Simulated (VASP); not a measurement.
Calculation: rev-vdW-DF2, VASP's PBE PAW potentials (set 64) (plane waves; VASP).

The input files of a VASP run:

**KPOINTS**
```
Regular mesh
0
G
 10 10 6
0 0 0
```

**INCAR**
```
SYSTEM=MnSb
PREC=Accurate; ENCUT=520; LREAL=.False.
LASPH=.True.
EDIFF=1E-7; NELM=100; ALGO=Normal
LMAXMIX=4
ISMEAR=-5
GGA=MK; LUSE_VDW=.True.; AGGAC=0.0
PARAM1=0.1234568; PARAM2=0.7114; ZAB_VDW=-1.8867
MAGMOM=2.9 2.9 -0.1 -0.1
ISPIN=2
ISIF=2
LWAVE=.False.; LCHARG=.True.; LORBIT=11
NEDOS=601
LEFG=.True.
```

POSCAR:
```
MnSb
1.0
  2.0131660847  -3.4869060188   0.0000000000
  2.0131660847   3.4869060188   0.0000000000
  0.0000000000   0.0000000000   5.5009414237
Mn Sb
2 2
direct
  1.0000000000   0.0000000000   0.5000000000
  1.0000000000   0.0000000000   1.0000000000
  0.3333330000   0.6666670000   0.2500000000
  0.6666670000   0.3333330000   0.7500000000
```

POTCAR, in this order: Mn_pv Sb (PBE.64 set). Program: vasp_std.

The run wrote:

File OUTCAR:
```
 ion  position               nearest neighbor table
   1  0.000  0.000  0.500-   3 2.70   4 2.70   4 2.70   3 2.70   4 2.70   3 2.70   2 2.75   2 2.75
  LATTYP: Found a hexagonal cell.
 ALAT       =     4.0263322352
 C/A-ratio  =     1.3662413090
 Subroutine PRICEL returns:
 Original cell was already a primitive cell.
 Subroutine GETGRP returns: Found 24 space group operations
The static configuration has the point symmetry D_3d.
 The point group associated with its full space group is D_6h.
The dynamic configuration has the point symmetry D_3d.
The overall configuration has the point symmetry D_3d.
 Subroutine INISYM returns: Found 24 space group operations
 Subroutine IBZKPT returns following result:
 Found     56 irreducible k-points:

 Following reciprocal coordinates:
            Coordinates               Weight
  0.000000  0.000000  0.000000      1.000000
  0.100000  0.000000  0.000000      6.000000
  0.200000  0.000000  0.000000      6.000000
  0.300000  0.000000  0.000000      6.000000
  0.400000  0.000000  0.000000      6.000000
  0.500000  0.000000  0.000000      3.000000
  0.100000  0.100000  0.000000      6.000000
  0.200000  0.100000  0.000000     12.000000
  0.300000  0.100000  0.000000     12.000000
  0.400000  0.100000  0.000000     12.000000
  0.200000  0.200000  0.000000      6.000000
  0.300000  0.200000  0.000000     12.000000
  0.400000  0.200000  0.000000      6.000000
  0.300000  0.300000  0.000000      6.000000
  0.000000  0.000000  0.166667      2.000000
  0.100000  0.000000  0.166667     12.000000
  0.200000  0.000000  0.166667     12.000000
  0.300000  0.000000  0.166667     12.000000
  0.400000  0.000000  0.166667     12.000000
  0.500000  0.000000  0.166667      6.000000
  0.100000  0.100000  0.166667     12.000000
  0.200000  0.100000  0.166667     24.000000
...
```

**OSZICAR**
```
       N       E                     dE             d eps       ncg     rms          rms(c)
DAV:   1     0.323623454387E+03    0.32362E+03   -0.19158E+04  6280   0.145E+03
DAV:   2    -0.208182676351E+01   -0.32571E+03   -0.31602E+03  5782   0.397E+02
DAV:   3    -0.185776866894E+02   -0.16496E+02   -0.15964E+02  6911   0.976E+01
DAV:   4    -0.189414374094E+02   -0.36375E+00   -0.36270E+00  6135   0.140E+01
DAV:   5    -0.189486725031E+02   -0.72351E-02   -0.72284E-02  6556   0.233E+00    0.149E+01
DAV:   6    -0.203454651771E+02   -0.13968E+01   -0.32502E+01  5991   0.567E+01    0.188E+01
DAV:   7    -0.171492094836E+02    0.31963E+01   -0.13695E+01  5852   0.398E+01    0.555E+00
DAV:   8    -0.172003408260E+02   -0.51131E-01   -0.69753E-01  5796   0.449E+00    0.247E+00
DAV:   9    -0.171875857030E+02    0.12755E-01   -0.15938E-01  6013   0.347E+00    0.100E+00
DAV:  10    -0.171915134356E+02   -0.39277E-02   -0.11749E-02  6071   0.855E-01    0.634E-01
DAV:  11    -0.171921795745E+02   -0.66614E-03   -0.10438E-03  6167   0.253E-01    0.341E-01
DAV:  12    -0.171920022011E+02    0.17737E-03   -0.54076E-04  6363   0.193E-01    0.148E-01
DAV:  13    -0.171918794536E+02    0.12275E-03   -0.10188E-04  6293   0.804E-02    0.722E-02
DAV:  14    -0.171918606236E+02    0.18830E-04   -0.16108E-05  6030   0.239E-02    0.258E-02
DAV:  15    -0.171918394508E+02    0.21173E-04   -0.22604E-06  6124   0.142E-02    0.961E-03
DAV:  16    -0.171918383303E+02    0.11205E-05   -0.32812E-07  4980   0.485E-03    0.270E-03
DAV:  17    -0.171918417564E+02   -0.34261E-05   -0.62871E-08  2902   0.212E-03    0.116E-03
DAV:  18    -0.171918416853E+02    0.71098E-07   -0.25780E-08  2859   0.113E-03
   1 F= -.17191842E+02 E0= -.17191842E+02  d E =0.000000E+00  mag=     5.8059
```

OUTCAR:
```
------------------------ aborting loop because EDIFF is reached ----------------------------------------
  FORCE on cell =-STRESS in cart. coord.  units (eV):
  Direction    XX          YY          ZZ          XY          YZ          ZX
  --------------------------------------------------------------------------------------
  Total        0.1122816      0.1122816      0.4226780     -0.0000000     -0.0000000      0.0000000
  in kB        2.3293374      2.3293375      8.7686625     -0.0000000     -0.0000000      0.0000000
  external PRESSURE =       4.4757792 kB  Pullay stress =       0.0000000 kB
  volume of cell :       77.23
      direct lattice vectors                 reciprocal lattice vectors
     2.013166085 -3.486906019  0.000000000     0.248365003 -0.143393598  0.000000000
     2.013166085  3.486906019  0.000000000     0.248365003  0.143393598  0.000000000
     0.000000000  0.000000000  5.500941424     0.000000000  0.000000000  0.181787066
 POSITION                                       TOTAL-FORCE (eV/Angst)
 -----------------------------------------------------------------------------------
      0.00000      0.00000      2.75047         0.000000      0.000000     -0.000000
      0.00000      0.00000      0.00000         0.000000      0.000000     -0.000000
      2.01317      1.16230      1.37524        -0.000000      0.000000     -0.000000
      2.01317     -1.16230      4.12571         0.000000     -0.000000      0.000000
 -----------------------------------------------------------------------------------
    total drift:                                0.000000      0.000000      0.000000
  FREE ENERGIE OF THE ION-ELECTRON SYSTEM (eV)
  ---------------------------------------------------
  free  energy   TOTEN  =       -17.1918416853 eV

  energy  without entropy=      -17.1918416853  energy(sigma->0) =      -17.19184169

 total charge

# of ion       s       p       d       tot
------------------------------------------
    1        0.295   6.251   5.141  11.687
    2        0.295   6.251   5.141  11.687
    3        1.131   1.310   0.057   2.498
    4        1.131   1.310   0.057   2.498
--------------------------------------------------
tot          2.852  15.121  10.397  28.369

 magnetization (x)

# of ion       s       p       d       tot
------------------------------------------
    1        0.027   0.025   2.877   2.930
    2        0.027   0.025   2.877   2.930
    3       -0.003  -0.113   0.006  -0.109
    4       -0.003  -0.113   0.006  -0.109
--------------------------------------------------
tot          0.050  -0.175   5.766   5.641

 Electric field gradients after diagonalization (V/A^2)
 (convention: |V_zz| > |V_xx| > |V_yy|)
----------------------------------------------------------------------
 ion       V_xx      V_yy      V_zz     asymmetry (V_yy - V_xx)/ V_zz
----------------------------------------------------------------------
   1      27.619    27.609   -55.228       0.000
   2      27.619    27.609   -55.228       0.000
   3     -26.833   -26.832    53.665       0.000
   4     -26.833   -26.832    53.665       0.000
```
(Selected blocks of OUTCAR.)

For a metal the tetrahedron method with Blöchl corrections gives inexact stress and forces.

The compound is MnSb in the NiAs type structure. It was relaxed first, which changed the volume by -10 %.
